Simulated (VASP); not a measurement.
# SbAu2 (P4/mmm) in VASP: further runs

Aim: see how the results for SbAu2 move with the level of theory and the settings. Levels: PBEsol+D4, PW91+D4. Tasks: band structure, optical spectrum.

Everything below comes from runs of VASP 6.6.1. Logs are shortened: lines on timing, memory, paths and dates and some standing lists are left out, and cuts for length are marked.

## (1) Starting point

It takes space group P4/mmm (No. 123, tetragonal). Conventional cell: a = 4.157 Å, b = 4.157 Å, c = 4.589 Å, α = 90.00°, β = 90.00°, γ = 90.00°. Sb (site symmetry 4/mmm) is surrounded by 8 Au at 3.23 Å. Au (site symmetry 4mm) has 1 Au at 1.93 Å as nearest neighbours.

The cell was built by a generator and needn't be a form met in nature.

## (2) Band structure, PBEsol+D4

File SbAu2.cif:

```cif
data_SbAu2
_cell_length_a 4.15730400
_cell_length_b 4.15730400
_cell_length_c 4.58873933
_cell_angle_alpha 90.00000000
_cell_angle_beta 90.00000000
_cell_angle_gamma 90.00000000
_space_group_name_H-M_alt 'P4/mmm'
_space_group_name_Hall '-P 4 2'
_space_group_IT_number 123
loop_
_space_group_symop_operation_xyz
'x,y,z'
'-x,-y,-z'
'-y,x,z'
'y,-x,-z'
'-x,-y,z'
'x,y,-z'
'y,-x,z'
'-y,x,-z'
'x,-y,-z'
'-x,y,z'
'-y,-x,-z'
'y,x,z'
'-x,y,-z'
'x,-y,z'
'y,x,-z'
'-y,-x,z'
loop_
_atom_site_label
_atom_site_type_symbol
_atom_site_symmetry_multiplicity
_atom_site_Wyckoff_symbol
_atom_site_fract_x
_atom_site_fract_y
_atom_site_fract_z
_atom_site_occupancy
Sb1 Sb 1 b 0.0000000000 0.0000000000 0.5000000000 1
Au1 Au 2 h 0.5000000000 0.5000000000 0.2100691200 1
```

File POSCAR:

```
Sb Au
 1.0000000000000000
     4.1573039999999999    0.0000000000000000    0.0000000000000000
     0.0000000000000000    4.1573039999999999    0.0000000000000000
     0.0000000000000000    0.0000000000000000    4.5887393300000001
 Sb  Au 
   1   2
Cartesian
  0.0000000000000000  0.0000000000000000  2.2943696650000001
  2.0786519999999999  2.0786519999999999  0.9639524329624897
  2.0786519999999999  2.0786519999999999  3.6247868970375103
```

File INCAR.step1:

```
SYSTEM = SbAu2
PREC     = Accurate       ! precision mode
ENCUT    = 520            ! plane-wave cutoff, eV
EDIFF    = 1E-7           ! SCF threshold, eV
ISMEAR   = 1              ! smearing method
SIGMA    = 0.2            ! smearing width, eV
LREAL    = .FALSE.        ! projectors in reciprocal space
LASPH    = .TRUE.         ! aspherical terms in the spheres
NELM     = 100            ! most SCF steps
ALGO     = Normal         ! electronic algorithm
ISIF     = 2              ! what is computed and relaxed
LWAVE    = .FALSE.        ! write WAVECAR
LCHARG   = .TRUE.         ! write CHGCAR
LMAXMIX  = 4              ! l up to which the mixer works
GGA      = PS             ! functional
IVDW     = 13             ! dispersion correction
```

File KPOINTS.step1:

```
regular mesh
0
G
  7 7 6
  0 0 0
```

File INCAR.step2:

```
SYSTEM = SbAu2
PREC     = Accurate       ! precision mode
ENCUT    = 520            ! plane-wave cutoff, eV
EDIFF    = 1E-7           ! SCF threshold, eV
ISMEAR   = 0              ! smearing method
SIGMA    = 0.05           ! smearing width, eV
LREAL    = .FALSE.        ! projectors in reciprocal space
LASPH    = .TRUE.         ! aspherical terms in the spheres
NELM     = 100            ! most SCF steps
ALGO     = Normal         ! electronic algorithm
ISIF     = 2              ! what is computed and relaxed
LWAVE    = .FALSE.        ! write WAVECAR
LCHARG   = .FALSE.        ! write CHGCAR
LMAXMIX  = 4              ! l up to which the mixer works
GGA      = PS             ! functional
IVDW     = 13             ! dispersion correction
ICHARG   = 11             ! starting density
```

File KPOINTS.step2:

```
path GXMGZRAZ,XR,MA
15
line-mode
reciprocal
 0.0000000000  0.0000000000  0.0000000000  G
 0.0000000000  0.5000000000  0.0000000000  X

 0.0000000000  0.5000000000  0.0000000000  X
 0.5000000000  0.5000000000  0.0000000000  M

 0.5000000000  0.5000000000  0.0000000000  M
 0.0000000000  0.0000000000  0.0000000000  G

 0.0000000000  0.0000000000  0.0000000000  G
 0.0000000000  0.0000000000  0.5000000000  Z

 0.0000000000  0.0000000000  0.5000000000  Z
 0.0000000000  0.5000000000  0.5000000000  R

 0.0000000000  0.5000000000  0.5000000000  R
 0.5000000000  0.5000000000  0.5000000000  A

 0.5000000000  0.5000000000  0.5000000000  A
 0.0000000000  0.0000000000  0.5000000000  Z

 0.0000000000  0.5000000000  0.0000000000  X
 0.0000000000  0.5000000000  0.5000000000  R

 0.5000000000  0.5000000000  0.0000000000  M
 0.5000000000  0.5000000000  0.5000000000  A
```

Potentials or basis: VASP PAW PBE potentials, release 64 (Sb, Au).

Run with:

```console
ase convert -i cif -o vasp SbAu2.cif POSCAR
cat potpaw_PBE.64/Sb/POTCAR potpaw_PBE.64/Au/POTCAR > POTCAR
cp INCAR.step1 INCAR
cp KPOINTS.step1 KPOINTS
mpirun -np 1 vasp_std > vasp.out
cp INCAR.step2 INCAR
cp KPOINTS.step2 KPOINTS
mpirun -np 1 vasp_std > vasp.out
```

OUTCAR:

```text
SYSTEM = SbAu2
   PREC = Accurate
   ENCUT = 520
   EDIFF = 1E-7
   ISMEAR = 0
   LREAL = .FALSE.
   LASPH = .TRUE.
   NELM = 100
   ISIF = 2
   GGA = PS
   IVDW = 13
   ICHARG = 11

 ion  position               nearest neighbor table
   1  0.000  0.000  0.500-   2 3.23   3 3.23   2 3.23   3 3.23   2 3.23   3 3.23   2 3.23   3 3.23

   2  0.500  0.500  0.210-   3 1.93   3 2.66   1 3.23   1 3.23   1 3.23   1 3.23
   3  0.500  0.500  0.790-   2 1.93   2 2.66   1 3.23   1 3.23   1 3.23   1 3.23

  LATTYP: Found a simple tetragonal cell.
 ALAT       =     4.1573040000
 C/A-ratio  =     1.1037776718

  Lattice vectors:

 A1 = (   4.1573040000,   0.0000000000,   0.0000000000)
 A2 = (   0.0000000000,   4.1573040000,   0.0000000000)
 A3 = (   0.0000000000,   0.0000000000,   4.5887393300)

Analysis of symmetry for initial positions (statically):
=====================================================================
 Subroutine PRICEL returns:
 Original cell was already a primitive cell.

 Routine SETGRP: Setting up the symmetry group for a
 simple tetragonal supercell.

 Subroutine GETGRP returns: Found 16 space group operations
 (whereof 16 operations were pure point group operations)
 out of a pool of 16 trial point group operations.

The static configuration has the point symmetry D_4h.

Analysis of symmetry for dynamics (positions and initial velocities):
=====================================================================
 Subroutine PRICEL returns:
 Original cell was already a primitive cell.

 Routine SETGRP: Setting up the symmetry group for a
 simple tetragonal supercell.

 Subroutine GETGRP returns: Found 16 space group operations
 (whereof 16 operations were pure point group operations)
 out of a pool of 16 trial point group operations.

The dynamic configuration has the point symmetry D_4h.

 Subroutine INISYM returns: Found 16 space group operations
 (whereof 16 operations are pure point group operations),
 and found     1 'primitive' translations

----------------------------------------------------------------------------------------

                                     Primitive cell

  volume of cell :      79.3080

  direct lattice vectors                    reciprocal lattice vectors
     4.157304000  0.000000000  0.000000000     0.240540504  0.000000000  0.000000000
     0.000000000  4.157304000  0.000000000     0.000000000  0.240540504  0.000000000
     0.000000000  0.000000000  4.588739330     0.000000000  0.000000000  0.217924778

  length of vectors
     4.157304000  4.157304000  4.588739330     0.240540504  0.240540504  0.217924778

  position of ions in fractional coordinates (direct lattice)
     0.000000000  0.000000000  0.500000000
     0.500000000  0.500000000  0.210069120
     0.500000000  0.500000000  0.789930880

  ion indices of the primitive-cell ions
   primitive index   ion index
                 1           1
                 2           2
                 3           3

----------------------------------------------------------------------------------------

 KPOINTS: path GXMGZRAZ,XR,MA

Interpolating k-points between supplied coordinates.

 Line segments in fractional coordinates (reciprocal lattice):
    0.000000  0.000000  0.000000  ...  0.000000  0.500000  0.000000
    0.000000  0.500000  0.000000  ...  0.500000  0.500000  0.000000
    0.500000  0.500000  0.000000  ...  0.000000  0.000000  0.000000
    0.000000  0.000000  0.000000  ...  0.000000  0.000000  0.500000
    0.000000  0.000000  0.500000  ...  0.000000  0.500000  0.500000
    0.000000  0.500000  0.500000  ...  0.500000  0.500000  0.500000
    0.500000  0.500000  0.500000  ...  0.000000  0.000000  0.500000
    0.000000  0.500000  0.000000  ...  0.000000  0.500000  0.500000
    0.500000  0.500000  0.000000  ...  0.500000  0.500000  0.500000

 Generated    15 points on each line segment, for a total of    135 k-points:

 Following reciprocal coordinates:
            Coordinates               Weight
  0.000000  0.000000  0.000000      0.007407
  0.000000  0.035714  0.000000      0.007407
  0.000000  0.071429  0.000000      0.007407
  0.000000  0.107143  0.000000      0.007407
  0.000000  0.142857  0.000000      0.007407
  0.000000  0.178571  0.000000      0.007407
[... 16 lines left out ...]
  0.250000  0.500000  0.000000      0.007407
  0.285714  0.500000  0.000000      0.007407
 [... further k-points ...]
   k-points           NKPTS =    135   k-points in BZ     NKDIM =    135   number of bands    NBANDS=     17
   number of dos      NEDOS =    301   number of ions     NIONS =      3
   total plane-waves  NPLWV =  36864
   dimension x,y,z NGX =    32 NGY =   32 NGZ =   36
   dimension x,y,z NGXF=    64 NGYF=   64 NGZF=   72
   ions per type =               1   2
   NGX,Y,Z   is equivalent  to a cutoff of  12.80, 12.80, 13.04 a.u.
   NGXF,Y,Z  is equivalent  to a cutoff of  25.59, 25.59, 26.08 a.u.
 SYSTEM =  SbAu2
   PREC   = accura    normal or accurate (medium, high low for compatibility)
   ISTART =      0    job   : 0-new  1-cont  2-samecut
   ICHARG =     11    charge: 1-file 2-atom 10-const
   ISPIN  =      1    spin polarized calculation?
   LNONCOLLINEAR =      F non collinear calculations
   LSORBIT =      F    spin-orbit coupling
   LASPH  =      T    aspherical Exc in radial PAW
   ENCUT  =  520.0 eV  38.22 Ry    6.18 a.u.   7.73  7.73  8.53*2*pi/ulx,y,z
   NELM   =    100;   NELMIN=  2; NELMDL=  0     # of ELM steps
   EDIFF  = 0.1E-06   stopping-criterion for ELM
   LREAL  =      F    real-space projection
   EDIFFG = 0.1E-05   stopping-criterion for IOM
   NSW    =      0    number of steps for IOM
   IBRION =     -1    ionic relax: 0-MD 1-quasi-New 2-CG
   NFREE  =      0    steps in history (QN), initial steepest desc. (CG)
   ISIF   =      2    stress and relaxation
   ISYM   =      2    0-nonsym 1-usesym 2-fastsym
   POTIM  = 0.5000    time-step for ionic-motion
   TEBEG  =    0.0;   TEEND  =   0.0 temperature during run
   PSTRESS=    0.0 pullay stress
   NELECT =      27.0000    total number of electrons
   NUPDOWN=      -1.0000    fix difference up-down
   EMIN   =  10.00;   EMAX   =-10.00  energy-range for DOS
   EFERMI =   0.00;   METHOD = LEGACY
   ISMEAR =     0;   SIGMA  =   0.05  broadening in eV -4-tet -1-fermi 0-gaus
   EFERMI_NEDOS =   21; number of points for ismear=-14 and -15
   IALGO  =     38    algorithm
   IMIX   =      4    mixing-type and parameters
     AMIX     =   0.40;   BMIX     =  1.00
     AMIX_MAG =   1.60;   BMIX_MAG =  1.00
  volume/ion in A,a.u.               =      26.44       178.40
  Fermi-wavevector in a.u.,A,eV,Ry     =   1.143116  2.160177 17.778937  1.306715
  Thomas-Fermi vector in A             =   2.279812
   LORBIT       =      0    0 simple, 1 ext, 2 COOP (PROOUT), +10 PAW based schemes
   GGA     = PS    functional components
   LHFCALC =     F    Hartree Fock is set to
   AEXX    =    0.0000 exact exchange contribution
   IVDW    =    13    specifies the selected vdW correction
   LEPSILON=     F    determine dielectric tensor
   LRPA    =     F    only Hartree local field effects (RPA)
 non-spin polarized calculation
 Gauss-broadening in eV      SIGMA  =   0.05
  energy-cutoff  :      520.00
  volume of cell :       79.31
 maximum number of plane-waves:      2166
 NGX is ok and might be reduce to    32

 number of electron      26.9999996 magnetization

 Free energy of the ion-electron system (eV)
  ---------------------------------------------------
  ext. energy  EPLUGINS =         0.00000000
  ---------------------------------------------------
  free energy    TOTEN  =        -5.04562128 eV

  energy without entropy =       -5.04237588  energy(sigma->0) =       -5.04399858

 E-fermi :   5.6894     XC(G=0): -10.1977

 val. band max:        5.6875107318   @ k =   0.4643   0.4643   0.5000
 cond. band min:       5.7014859243   @ k =   0.5000   0.5000   0.5000
 fundamental gap:      0.0139751926
 Fermi energy:         5.6894464343

 k-point     1 :       0.0000    0.0000    0.0000
  band No.  band energies     occupation
      1      -4.8250      2.00000
      2      -3.6874      2.00000
      3      -2.0138      2.00000
      4      -2.0138      2.00000
      5       0.6201      2.00000
      6       1.0405      2.00000
[... 9 lines left out ...]
     16       8.3197      0.00000
     17      11.6754      0.00000

 k-point     2 :       0.0000    0.0357    0.0000
  band No.  band energies     occupation
      1      -4.8174      2.00000
      2      -3.6872      2.00000
      3      -2.0146      2.00000
      4      -2.0133      2.00000
      5       0.6217      2.00000
      6       1.0339      2.00000
[... 9 lines left out ...]
     16       8.3618      0.00000
     17      11.6970      0.00000

 k-point     3 :       0.0000    0.0714    0.0000
  band No.  band energies     occupation
      1      -4.7947      2.00000
      2      -3.6867      2.00000
      3      -2.0169      2.00000
      4      -2.0117      2.00000
      5       0.6260      2.00000
      6       1.0146      2.00000
[... 392 lines left out ...]
 k-point    23 :       0.2500    0.5000    0.0000
  band No.  band energies     occupation
      1      -4.0468      2.00000
      2      -3.4992      2.00000
      3      -2.0725      2.00000
      4      -1.9943      2.00000
      5       0.2602      2.00000
      6       0.9326      2.00000
[... 9 lines left out ...]
     16       8.9894      0.00000
     17      10.4459      0.00000

 k-point    24 :       0.2857    0.5000    0.0000
  band No.  band energies     occupation
      1      -4.0418      2.00000
      2      -3.4539      2.00000
      3      -2.0938      2.00000
      4      -2.0280      2.00000
      5       0.4585      2.00000
      6       1.0351      2.00000
[... 9 lines left out ...]
     16       9.1335      0.00000
     17      10.6892      0.00000

 [... further k-points ...]

------------------------ aborting loop because EDIFF is reached ----------------------------------------

  DFT-D4 for vdW energy calculation

  Edisp (eV):   -0.84612

  FORCE on cell =-STRESS in cart. coord.  units (eV):
  Direction    XX          YY          ZZ          XY          YZ          ZX
  --------------------------------------------------------------------------------------
  -------------------------------------------------------------------------------------
  Total      -3.76816    -3.76816    49.66729     0.00000     0.00000     0.00000
  in kB     -76.12432   -76.12432  1003.37695     0.00000     0.00000     0.00000
  external pressure =      283.71 kB  Pullay stress =        0.00 kB

 VOLUME and BASIS-vectors are now :
 -----------------------------------------------------------------------------
  energy-cutoff  :      520.00
  volume of cell :       79.31
      direct lattice vectors                 reciprocal lattice vectors
     4.157304000  0.000000000  0.000000000     0.240540504  0.000000000  0.000000000
     0.000000000  4.157304000  0.000000000     0.000000000  0.240540504  0.000000000
     0.000000000  0.000000000  4.588739330     0.000000000  0.000000000  0.217924778

 POSITION                                       TOTAL-FORCE (eV/Angst)
 -----------------------------------------------------------------------------------
      0.00000      0.00000      2.29437         0.000000      0.000000     -0.000000
      2.07865      2.07865      0.96395         0.000000     -0.000000     26.327739
      2.07865      2.07865      3.62479         0.000000      0.000000    -26.327739
 -----------------------------------------------------------------------------------
    total drift:                                0.000000     -0.000000     -0.000000

  FREE ENERGIE OF THE ION-ELECTRON SYSTEM (eV)
  ---------------------------------------------------
  free  energy   TOTEN  =        -5.8917396016 eV

  energy  without entropy=       -5.8884942024  energy(sigma->0) =       -5.89011690
```

Wall time 97 s (1 thread of Intel Xeon Platinum 8488C (Sapphire Rapids), shared host); peak memory 0.31 GiB.

Results:

```yaml
Band_gap_along_the_path: none (metal or under the smearing width)
Dispersion_energy_per_atom: -0.282 eV
```

Levels at the corners of the path, in eV from the Fermi level:
```csv
point,band 11,band 12,band 13,band 14,band 15,band 16,band 17
Γ,-1.09,-1.09,-0.57,-0.57,1.58,2.60,5.95
X,-1.48,-1.09,0.13,1.07,1.50,2.31,3.96
X,-1.48,-1.09,0.13,1.07,1.50,2.31,3.96
M,-2.92,-1.53,-1.16,-1.16,1.34,4.41,5.83
M,-2.92,-1.53,-1.16,-1.16,1.34,4.41,5.83
Γ,-1.09,-1.09,-0.57,-0.57,1.58,2.60,5.95
Γ,-1.09,-1.09,-0.57,-0.57,1.58,2.60,5.95
Z,-3.41,-3.10,-0.16,1.07,1.07,2.01,5.32
Z,-3.41,-3.10,-0.16,1.07,1.07,2.01,5.32
R,-3.02,-2.90,-2.54,-2.32,1.76,4.46,5.77
R,-3.02,-2.90,-2.54,-2.32,1.76,4.46,5.77
A,-2.77,-2.17,-1.84,-0.02,-0.02,0.09,1.77
A,-2.77,-2.17,-1.84,-0.02,-0.02,0.09,1.77
Z,-3.41,-3.10,-0.16,1.07,1.07,2.01,5.32
X,-1.48,-1.09,0.13,1.07,1.50,2.31,3.96
R,-3.02,-2.90,-2.54,-2.32,1.76,4.46,5.77
M,-2.92,-1.53,-1.16,-1.16,1.34,4.41,5.83
A,-2.77,-2.17,-1.84,-0.02,-0.02,0.09,1.77
```

Caveat: the log is that of the step along the path at fixed density, whose energy, stress, charges and moments have no meaning; the PAW data sets were made with another functional, which shifts forces and pressure a little; spin-orbit coupling is left out, which moves the levels of the heavy elements; pairwise dispersion overbinds metals, which lowers pressure and volume.

(Part 1 of 2 ends here.)
